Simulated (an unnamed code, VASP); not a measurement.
## Cross-check of TcSe2 between VASP and the unnamed code

One calculation is typed for both programs; each brings its own data sets. How far apart do they land? The structure shown is the end of the unnamed-code relaxation below.

Calculated with the unnamed code; plane waves, with VASP 6.6.1 beside it; PBEsol.

## (1) Set-up

The cell holds 3 atoms: 1 Tc and 2 Se. Cell: a = 3.375 Å, b = 3.375 Å, c = 30.630 Å, α = 90.0°, β = 90.0°, γ = 120.0°. Vacuum lies along c. The height across the vacuum is the one that the program set for its solve, not the one typed.

## (2) the unnamed code: relaxation, PBEsol

The unnamed code runs on its default PAW (the set named soft_2) files.

This run makes the geometry at which the two programs are then compared.

Input file input.yaml:

```yaml
crystal:
  lattice:
    - [3.4191, 0.0, 0.0]
    - [-1.70955, 2.9610274581, 0.0]
    - [0.0, 0.0, 19.0734527815]
  atoms:
    - { symbol: Tc, position: [0.0, 0.0, 0.5] }
    - { symbol: Se, position: [0.3333333333, 0.6666666667, 0.5895191935] }
    - { symbol: Se, position: [0.3333333333, 0.6666666667, 0.4104808065] }
  periodic: [true, true, false]
kpoints:
  mp_grid: { grid: [9, 9, 1] }
hamiltonian:
  xc: pbesol
scf:
  occupations: { method: fermi_dirac, width: 0.02 }
relax:
  f_tol: 0.01
  max_steps: 80
  cell: {}
```

On the command line:

```sh
$ dft run input.yaml --threads 4 --pin off --max-ram 14745MiB --backend cpu --events-out ev --progress --plain --runs-dir out
```

Numbers of over 12 decimals in the logs are rounded to 6 here.

Output:

```text
Warning: crystal.periodic: the lattice vector that does not repeat stood 0.000° off the slab's normal, 19.073 Å along it as the deck builds it. The run solves the slab on a vector along the normal, 30.630 Å long, with every atom where it was (on the deck's vector they left 15.66 Å outside them, and the widest stretch free of ions among them is 1.71 Å). A fractional position that the run reports is one of the run's ce [...]
crystal.periodic: the lattice vector that does not repeat stood 0.000° off the slab's normal, 19.073 Å along it as the deck builds it. The run solves the slab on a vector along the normal, 30.630 Å long, with every atom where it was (on the deck's vector they left 15.66 Å outside them, and the widest stretch free of ions among them is 1.71 Å). A fractional position that the run reports is one of the run's cell, which [...]
Engine: dft, aarch64-unknown-linux-gnu
Pseudopotentials: kind: paw
Pseudopotential: Tc, paw, valence charge 15, recommended cutoff 500 eV (normal), Tc.paw
Pseudopotential: Se, paw, valence charge 16, recommended cutoff 420 eV (normal), Se.paw
Functional definition: PBEsol
  exchange = pbesol_x
  correlation = pbesol_c
Crystal: 3 atoms, lattice volume = 310.097 Å³
Basis set: ecut = 500 eV, 7899 PW (Γ), exchange–correlation on 50×50×450 points (8 copies of the dense FFT grid, shifted against one another)
Bands: 29, of which v1, the nominal top of the filled ones, is band 24 counted from 1 (23 counted from 0)
Symmetry: 12 space group operations
Space group: P-6m2 (ITA 187), of the structure as read, at distance tolerance 6.8e-5 Å
k-points: 12 of 81 (time reversal used)
Non-local potential: Tc, projectors of the file, l = 0: 3, l = 1: 3, l = 2: 2, l = 3: 2
Non-local potential: Se, projectors of the file, l = 0: 2, l = 1: 2, l = 2: 3, l = 3: 1
PAW form: soft (Blöchl's): semilocal exchange-correlation on the pseudo side does not see the compensation charge
PAW frozen core: Tc, regenerated for the run's functional, and the local potential with it (the file was generated under x = pbe(κ = 0.804, μ = 0.219515), c = pbe(β = 0.066725))
PAW frozen core: Se, regenerated for the run's functional, and the local potential with it (the file was generated under x = pbe(κ = 0.804, μ = 0.219515), c = pbe(β = 0.066725))
PAW one-centre angular grid: Tc, 590 points (default); XC on 64 Gauss nodes
PAW one-centre angular grid: Se, 590 points (default); XC on 64 Gauss nodes
Initial density: superposition of atomic densities (neutral atoms: chi_scale 0, normalization atom)
Initial wavefunctions: pseudopotential atomic-orbital guess
Functional: x = pbesol(κ = 0.804, μ = 0.123457), c = pbesol(β = 0.046)
SCF iter   1: F=—  HF=-16187.378614 eV  |F-HF|=—  |Δ(HF+E_count)|=         —  Δρ=2.36e-2  dr2=6.62e0  ethr=3.10e-3  ⟨swp⟩=15.9  Hψ=2347  notcnv=0
[...]
Crystal: 3 atoms, lattice volume = 300.053 Å³
Basis set: ecut = 500 eV, 7587 PW (Γ), exchange–correlation on 50×50×450 points (8 copies of the dense FFT grid, shifted against one another)
iter 1 solved again at ethr=1.55e-5 eV; its pass at ethr=3.10e-3 eV (dr2=7.26e-3 eV) is discarded
SCF iter   1: F=—  HF=-16187.006888 eV  |F-HF|=—  |Δ(HF+E_count)|=         —  Δρ=1.63e-3  dr2=6.76e-3  ethr=1.55e-5  ⟨swp⟩=3.8  Hψ=2283  notcnv=0
preconditioner: auto → LDOS  [insulator: Δε(μ)=0.156 eV  Ē_g=8.705 eV  σ=0.020 eV  W_gap=0.51  n_scr=18 (ndim 8)  ℏωp=9.3 eV  f_vac=0.777  D(μ)=2.54/eV (n_scr^D=12)  ε∞_Penn≈2.2  β→1.0]
SCF iter   2: F=—  HF=-16187.005788 eV  |F-HF|=—  |Δ(HF+E_count)|=   1.10e-3  Δρ=9.29e-4  dr2=2.18e-3  ethr=1.44e-5  ⟨swp⟩=4.2  Hψ=881  notcnv=0
SCF iter   3: F=—  HF=-16187.005187 eV  |F-HF|=—  |Δ(HF+E_count)|=   6.01e-4  Δρ=1.85e-4  dr2=1.83e-4  ethr=4.65e-6  ⟨swp⟩=3.1  Hψ=731  notcnv=0
SCF iter   4: F=—  HF=-16187.005178 eV  |F-HF|=—  |Δ(HF+E_count)|=   8.97e-6  Δρ=7.51e-5  dr2=2.08e-5  ethr=3.89e-7  ⟨swp⟩=2.3  Hψ=674  notcnv=0
SCF iter   5: F=—  HF=-16187.005176 eV  |F-HF|=—  |Δ(HF+E_count)|=   2.68e-6  Δρ=2.35e-5  dr2=1.31e-6  ethr=4.43e-8  ⟨swp⟩=3.8  Hψ=801  notcnv=0
SCF iter   6: F=-16187.005178 eV  HF=-16187.005177 eV  |F-HF|=3.75e-7  |Δ(HF+E_count)|=   1.51e-6  Δρ=9.28e-6  dr2=2.85e-7  ethr=6.38e-10  ⟨swp⟩=7.6  Hψ=1580  notcnv=0
SCF 3 converged in 6 iterations: F = -16187.005178 eV  dr2 = 2.85e-7
  greatest PAW one-centre occupation: 1.000 electrons in one spin orbital (limit 2), on the Se atom at site 1 (counted from 0), in its partial waves of l = 2
relax step   3: F+E_penalty+E_count = -16187.00517753 eV  Δ(F+E_penalty+E_count) = -5.702e-3 eV  max|allowed force component| = 2.339e-1 eV/Å  Δτ_max = 0.0470 Å  P = -0.099 N/m  Ω = 300.053 Å³  energy of the carried Pulay correction = +1.485e-4 eV  fix = [c, alpha, beta]  reactions: c -0.000 N/m  (6 SCF iters, dr2 threshold 3.00e-7 eV, accepted)
[...]
relax step   4: F+E_penalty+E_count = -16187.00962085 eV  Δ(F+E_penalty+E_count) = -4.443e-3 eV  max|allowed force component| = 1.219e-2 eV/Å  Δτ_max = 0.0186 Å  P = +0.018 N/m  Ω = 301.935 Å³  energy of the carried Pulay correction = +1.203e-4 eV  fix = [c, alpha, beta]  reactions: c +0.000 N/m  (5 SCF iters, dr2 threshold 3.00e-7 eV, accepted)
[...]
relax step   5: F+E_penalty+E_count = -16187.00963608 eV  Δ(F+E_penalty+E_count) = -1.523e-5 eV  max|allowed force component| = 1.223e-3 eV/Å  Δτ_max = 0.0013 Å  P = +0.003 N/m  Ω = 302.143 Å³  energy of the carried Pulay correction = +1.172e-4 eV  fix = [c, alpha, beta]  reactions: c +0.000 N/m  (5 SCF iters, dr2 threshold 9.29e-9 eV, accepted)
[...]
relax step   6: F+E_penalty+E_count = -16187.00954630 eV  Δ(F+E_penalty+E_count) = +8.978e-5 eV  max|allowed force component| = 1.257e-3 eV/Å  Δτ_max = 0.0000 Å  P = +0.000 N/m  Ω = 302.143 Å³  fix = [c, alpha, beta]  reactions: c +0.000 N/m  stress off target by 3.13e-4 N/m on what of the cell is left free  SCF on the basis re-selected at this cell (its energy is not comparable with the rows above)  (5 SCF iters)
basis re-selected at this cell: Δ(F+E_penalty+E_count) = +8.978e-5 eV, ΔP = -0.003 N/m vs the last step (what re-selecting the basis moved, of the pressure what is left beyond the Pulay correction that the steps carried, after the strain that the cell walked since its last selection, with what the two solves' SCF thresholds leave and, on support functions, any second-order correction that the steps lacked; it is no m [...]
SCF converged after 5 iterations
Free energy (F): -16187.009546 eV
Harris-Foulkes:  -16187.009546 eV  (|F-HF|=3.06e-10)
Internal energy: -16187.005882 eV  (E = F + TS)
E sigma→0 (E₀):  -16187.007714 eV
Entropy (-TS):   -0.003665 eV (-1.222 meV/atom)
Fermi energy:    -4.106735 eV
--- Per-component energies (eV) ---
  E_band       = -1657.436944
  E_kinetic    = 862.764244
  E_local      = -129552.546138  (includes V_loc(G=0)·N_el)
  E_nonlocal   = -894.842405
  E_hartree    = 64052.787730
  E_xc         = -444.469828
  E_vxc        = -490.099532  (∫ρ·V_xc dr)
  E_paw        = -6956.553518  (= ΣΔE_a)
  E_vpaw       = 311.712123  (= ΣTr[D̂ρ^β])
  E_aug_tail   = -0.000435  (compensation charges beyond the density's cutoff)
  E_ewald      = 56743.610723
  E_core_change = 2.243745  (= ΣΔE_core)
  E_smearing   = -0.003665  (= −TS)
  E_closure    = -0.000000  (closes the sum)
  Σ components = -16187.009546   (vs F -16187.009546, Δ=0.00e0)
--- Forces (eV/Å), atoms counted from 1 ---
  atom   1  Tc    -0.00000000    -0.00000000     0.00000000
  atom   2  Se     0.00000000    -0.00000000     0.00125697
  atom   3  Se     0.00000000    -0.00000000    -0.00125697
  max |Σ_I F_I| component: 1.80e-16 eV/Å
--- 2D stress c σ (N/m, compression-positive) ---
        0.000313       0.000000      -0.000000
        0.000000       0.000313      -0.000000
       -0.000000      -0.000000       0.000000
  P = ½ c Tr σ = 0.0003 N/m
--- Relaxed structure (5 steps of the walk, 5 accepted, 1 SCFs on fresh bases) ---
  F+E_penalty+E_count = -16187.00954630 eV   max|allowed force component| = 1.257e-3 eV/Å   (the final SCF, on the basis selected at the relaxed cell)
  cell:  # Å, volume = 302.1427 Å³
    - [3.374962, 0, 0]
    - [-1.687481, 2.922803, 0]
    - [0, 0, 30.629760]
  atoms:
    - { symbol: Tc, position: [0, -2.878355989888598e-17, 0.311355] }
    - { symbol: Se, position: [0.333333, 0.666667, 0.361619] }
    - { symbol: Se, position: [0.333333, 0.666667, 0.261091] }
```

Wall time 21 s (4 threads of Arm Neoverse V1, shared host); peak memory 0.69 GiB.

## (3) VASP: single point, PBEsol

The same cell, functional, mesh and smearing now go to VASP, with its own data sets.

Lines of VASP's logs that name or quote its potential files are left out.

Input file INCAR:

```
SYSTEM = TcSe2
  ALGO = Normal
  DIPOL = 0.5 0.5 0.311
  EDIFF = 1E-6
  ENCUT = 520
  GGA = PS
  IDIPOL = 3
  ISIF = 2
  ISMEAR = -1
  LASPH = .True.
  LCHARG = .False.
  LDIPOL = .True.
  LREAL = .False.
  LWAVE = .False.
  NBANDS = 20
  NELM = 60
  PREC = Accurate
  SIGMA = 0.02
```

Input file POSCAR:

```
TcSe2
1.0
    3.3749621422      0.0000000000      0.0000000000
   -1.6874810711      2.9228029520      0.0000000000
    0.0000000000      0.0000000000     30.6297604410
Tc Se
1 2
Direct
    0.0000000000      0.0000000000      0.3113549128
    0.3333333333      0.6666666667      0.3616186980
    0.3333333333      0.6666666667      0.2610911276
```

Input file KPOINTS:

```
k-points
0
Gamma
  9 9 1
  0 0 0
```

PAW data sets: Tc_pv and Se (PBE family, release 64).

On the command line:

```sh
$ mpirun -np 1 vasp_std > vasp.out
```

Output:

```text
[banner, memory and clock lines left out]
POSCAR found type information on POSCAR TcSe
 POSCAR found :  2 types and       3 ions
|                                                                             |
|                                                                             |
|     You enforced a specific xc type in the INCAR file but a different       |
|     [... a line on the potential file left out ...]
|     I HOPE YOU KNOW WHAT YOU ARE DOING!                                     |
|                                                                             |

 LDA part: xc-table for (Slater+PW92), standard interpolation
 POSCAR, INCAR and KPOINTS ok, starting setup
 FFT: planning ... GRIDC
 FFT: planning ... GRID_SOFT
 FFT: planning ... GRID
 WAVECAR not read
 entering main loop
N       E                     dE             d eps       ncg     rms          rms(c)
DAV:   1     0.184614122799E+03    0.18461E+03   -0.10435E+04   640   0.887E+02
DAV:   2    -0.835794498445E+01   -0.19297E+03   -0.18819E+03   688   0.204E+02
DAV:   3    -0.205170655841E+02   -0.12159E+02   -0.12038E+02   672   0.576E+01
DAV:   4    -0.206813144244E+02   -0.16425E+00   -0.16405E+00   560   0.701E+00
DAV:   5    -0.206844751808E+02   -0.31608E-02   -0.31605E-02   660   0.890E-01    0.178E+01
DAV:   6    -0.202539589570E+02    0.43052E+00   -0.76401E+00   536   0.157E+01    0.599E+00
DAV:   7    -0.202362663358E+02    0.17693E-01   -0.71897E+00   540   0.143E+01    0.673E+00
DAV:   8    -0.198816481394E+02    0.35462E+00   -0.18276E+00   520   0.756E+00    0.961E-01
DAV:   9    -0.198817819220E+02   -0.13378E-03   -0.46002E-02   576   0.120E+00    0.335E-01
DAV:  10    -0.198806851016E+02    0.10968E-02   -0.71416E-03   540   0.530E-01    0.853E-02
DAV:  11    -0.198805769113E+02    0.10819E-03   -0.48793E-04   604   0.128E-01    0.491E-02
DAV:  12    -0.198805757753E+02    0.11360E-05   -0.14327E-04   596   0.474E-02    0.237E-02
DAV:  13    -0.198806991772E+02   -0.12340E-03   -0.14209E-04   588   0.487E-02    0.137E-02
DAV:  14    -0.198809148978E+02   -0.21572E-03   -0.22834E-05   532   0.214E-02    0.868E-03
DAV:  15    -0.198811564241E+02   -0.24153E-03   -0.30614E-05   576   0.205E-02    0.552E-03
DAV:  16    -0.198812544377E+02   -0.98014E-04   -0.58844E-06   560   0.914E-03    0.260E-03
DAV:  17    -0.198812863098E+02   -0.31872E-04   -0.70894E-07   500   0.367E-03    0.214E-03
DAV:  18    -0.198813090587E+02   -0.22749E-04   -0.84547E-07   468   0.222E-03    0.668E-04
DAV:  19    -0.198813112346E+02   -0.21759E-05   -0.20712E-08   360   0.600E-04    0.341E-04
DAV:  20    -0.198813174612E+02   -0.62266E-05   -0.20622E-07   404   0.986E-04    0.316E-04
DAV:  21    -0.198813190335E+02   -0.15723E-05   -0.29943E-08   360   0.561E-04    0.144E-04
DAV:  22    -0.198813200024E+02   -0.96886E-06   -0.11386E-08   332   0.271E-04
   1 F= -.19881320E+02 E0= -.19879479E+02  d E =-.368133E-02
```

From OUTCAR (step 3):

```text
 ion  position               nearest neighbor table
   1  0.000  0.000  0.311-   2 2.48   3 2.48   2 2.48   3 2.48   2 2.48   3 2.48
   2  0.333  0.667  0.362-   1 2.48   1 2.48   1 2.48
   3  0.333  0.667  0.261-   1 2.48   1 2.48   1 2.48

----------------------------------------------------------------------------------------

  volume of cell :     302.1427

  direct lattice vectors                    reciprocal lattice vectors
     3.374962142  0.000000000  0.000000000     0.296299620  0.171068665  0.000000000
    -1.687481071  2.922802952  0.000000000     0.000000000  0.342137331  0.000000000
     0.000000000  0.000000000 30.629760441     0.000000000  0.000000000  0.032647986

 Following reciprocal coordinates:
            Coordinates               Weight
  0.000000  0.000000  0.000000      1.000000
  0.111111  0.000000  0.000000      6.000000
  0.222222  0.000000  0.000000      6.000000
  0.333333 -0.000000  0.000000      6.000000
  0.444444  0.000000  0.000000      6.000000
  0.111111  0.111111  0.000000      6.000000
  0.222222  0.111111  0.000000     12.000000
  0.333333  0.111111  0.000000     12.000000
  0.444444  0.111111  0.000000      6.000000
  0.222222  0.222222  0.000000      6.000000
  0.333333  0.222222  0.000000     12.000000
  0.333333  0.333333  0.000000      2.000000
   k-points           NKPTS =     12   k-points in BZ     NKDIM =     12   number of bands    NBANDS=     20
   number of dos      NEDOS =    301   number of ions     NIONS =      3
   total plane-waves  NPLWV = 188160
   dimension x,y,z NGX =    28 NGY =   28 NGZ =  240
   dimension x,y,z NGXF=    56 NGYF=   56 NGZF=  480
   ions per type =               1   2
   NGX,Y,Z   is equivalent  to a cutoff of  13.79, 13.79, 13.03 a.u.
   NGXF,Y,Z  is equivalent  to a cutoff of  27.58, 27.58, 26.05 a.u.
 SYSTEM =  TcSe2
[...]
band No.  band energies     occupation
      1     -41.5942      2.00000
      2     -41.5895      2.00000
      3     -41.5499      2.00000
      4     -16.9774      2.00000
      5     -15.9353      2.00000
      6      -8.1200      2.00000
      7      -7.0075      2.00000
      8      -6.4032      2.00000
      9      -5.7169      2.00000
     10      -5.4483      2.00000
     11      -4.0940      2.00000
     12      -3.9274      2.00000
     13      -1.3820      0.00000
     14      -1.1609      0.00000
     15      -1.0843      0.00000
     16       0.0499      0.00000
     17       2.5517      0.00000
     18       2.7970      0.00000
     19       3.1283      0.00000
     20       3.4718      0.00000

 k-point     4 :       0.3333   -0.0000    0.0000
  band No.  band energies     occupation
      1     -41.6408      2.00000
      2     -41.5800      2.00000
      3     -41.5608      2.00000
      4     -16.4423      2.00000
      5     -15.6668      2.00000
      6      -8.3334      2.00000
      7      -7.2031      2.00000
      8      -7.1873      2.00000
      9      -6.1511      2.00000
     10      -4.8985      2.00000
     11      -4.4905      2.00000
     12      -4.3223      2.00000
     13      -1.6880      0.00006
     14      -1.5718      0.00000
     15      -0.5153      0.00000
     16       0.4237      0.00000
     17       3.1176      0.00000
     18       3.7285      0.00000
     19       3.9693      0.00000
     20       4.2069      0.00000

 k-point     5 :       0.4444    0.0000    0.0000
  band No.  band energies     occupation
      1     -41.6710      2.00000
      2     -41.5738      2.00000
      3     -41.5680      2.00000
      4     -16.0358      2.00000
      5     -15.4693      2.00000
      6      -8.8252      2.00000
      7      -7.7394      2.00000
      8      -7.1662      2.00000
      9      -6.3981      2.00000
     10      -4.7132      2.00000
     11      -4.4633      2.00000
     12      -4.1130      2.00000
     13      -2.0815      1.99982
     14      -1.7082      0.00017
     15       0.0572      0.00000
     16       0.6059      0.00000
     17       2.3046      0.00000
     18       4.1606      0.00000
     19       4.2592      0.00000
     20       4.8306      0.00000

 k-point     6 :       0.1111    0.1111    0.0000
  band No.  band energies     occupation
      1     -41.5920      2.00000
      2     -41.5803      2.00000
      3     -41.5484      2.00000
      4     -17.1070      2.00000
      5     -16.0009      2.00000
      6      -8.1948      2.00000
      7      -6.8193      2.00000
      8      -6.0835      2.00000
      9      -5.7601      2.00000
     10      -5.6100      2.00000
     11      -3.8730      2.00000
     12      -3.7688      2.00000
     13      -1.3948      0.00000
     14      -1.2553      0.00000
     15      -0.9864      0.00000
     16      -0.0165      0.00000
     17       2.3969      0.00000
     18       2.5946      0.00000
     19       2.9185      0.00000
     20       3.2613      0.00000

------------------------ aborting loop because EDIFF is reached ----------------------------------------

 vacuum level on the upper side and lower side of the slab       (xc-potential included)        -0.007        -0.007

  FORCE on cell =-STRESS in cart. coord.  units (eV):
  Direction    XX          YY          ZZ          XY          YZ          ZX
  --------------------------------------------------------------------------------------
  augment    37.81425    37.81426    37.39068     0.00000    -0.00000     0.00000
  -------------------------------------------------------------------------------------
  Total        0.0074156      0.0074156      0.0245914      0.0000000      0.0000000      0.0000000
  in kB        0.0393227      0.0393227      0.1304013      0.0000000      0.0000000      0.0000000
  external PRESSURE =       0.0696822 kB  Pullay stress =       0.0000000 kB

 VOLUME and BASIS-vectors are now :
 -----------------------------------------------------------------------------
  energy-cutoff  :      520.00
  volume of cell :      302.14
      direct lattice vectors                 reciprocal lattice vectors
     3.374962142  0.000000000  0.000000000     0.296299620  0.171068665  0.000000000
    -1.687481071  2.922802952  0.000000000     0.000000000  0.342137331  0.000000000
     0.000000000  0.000000000 30.629760441     0.000000000  0.000000000  0.032647986

 POSITION                                       TOTAL-FORCE (eV/Angst)
 -----------------------------------------------------------------------------------
      0.00000      0.00000      9.53673        -0.000000      0.000000      0.000000
     -0.00000      1.94854     11.07629         0.000000     -0.000000      0.014595
     -0.00000      1.94854      7.99716        -0.000000     -0.000000     -0.014595
 -----------------------------------------------------------------------------------
    total drift:                               -0.000000      0.000000      0.000064

  FREE ENERGIE OF THE ION-ELECTRON SYSTEM (eV)
  ---------------------------------------------------
  free  energy   TOTEN  =       -19.8813200024 eV

  energy  without entropy=      -19.8776386698  energy(sigma->0) =      -19.87947934

 vacuum level on the upper side and lower side of the slab         2.212         2.212

[... 6 further parts left out ...]
```

## (4) Side by side

Known differences besides the potentials themselves: the unnamed code cuts the interaction across the vacuum, VASP repeats the sheet with a dipole correction (LDIPOL); the data sets hold 47 valence electrons in the unnamed code (on its default PAW (the set named soft_2) files) and 25 in VASP; the cutoff is 500 eV in the unnamed code and 520 eV in VASP; the unnamed code makes its cores anew for this functional, VASP keeps those of its PBE data sets. Total energies have different zeros and are not compared.

The largest component of a force difference here is 13 meV/Å. Where the cell holds vacuum, a pressure given here is an average over it and none of the material.

## (5) Results

```json
{
 "r.m.s. force difference (single point, PBEsol)": "6.3 meV/Å"
}
```

**Reading.** The r.m.s. force difference is 6.3 meV/Å (single point, PBEsol), within the 12 meV/Å picked in this series as the mark of a large difference. The data sets hold unlike numbers of valence electrons (47 in the unnamed code and 25 in VASP), so part of the differences may come from the potentials. How closely two codes agree says nothing of how well the functional describes the real material.

[Lines on the potential files, build, host, timing and source positions are cut from VASP's logs without a mark.]

[Logs are printed without paths, hosts, clocks, repeated set-up lines and the standing remarks that a program may print on its own settings, such as how far it seeks lower states.]

[Hosts, paths, dates, database ids (printed as entryN), source tags and the programs' standing remarks are cut or masked in the printed files.]

[VASP runs that did not converge can be left out without a line of their own.]
